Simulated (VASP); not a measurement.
## VAs (relaxed from the CsCl type structure, space group Pm-3m): computed properties

Computed with r2SCAN meta-GGA, VASP's PBE PAW potentials (set 64) (plane waves; VASP).

```json
{
 "space_group": "Pm-3m (221)",
 "cell": "a = b = c = 3.051 Å, α = β = γ = 90.00°",
 "volume_per_atom": "14.20 Å³/atom",
 "band gap (over mesh and band path)": "none (metal, semimetal or under 0.01 eV)",
 "density": "7.36 g/cm³"
}
```

```
CELL_PARAMETERS angstrom
      3.05066     0.00000     0.00000
      0.00000     3.05066     0.00000
      0.00000     0.00000     3.05066
ATOMIC_POSITIONS crystal
  V  0.00000 0.00000 0.00000
  As 0.50000 0.50000 0.50000
```

The structure was generated: VAs was put into the CsCl type type (Pm-3m), which need not be its known phase. It was relaxed first, which changed the volume by -36 %. Symmetry was kept, so distortions that lower it aren't found.
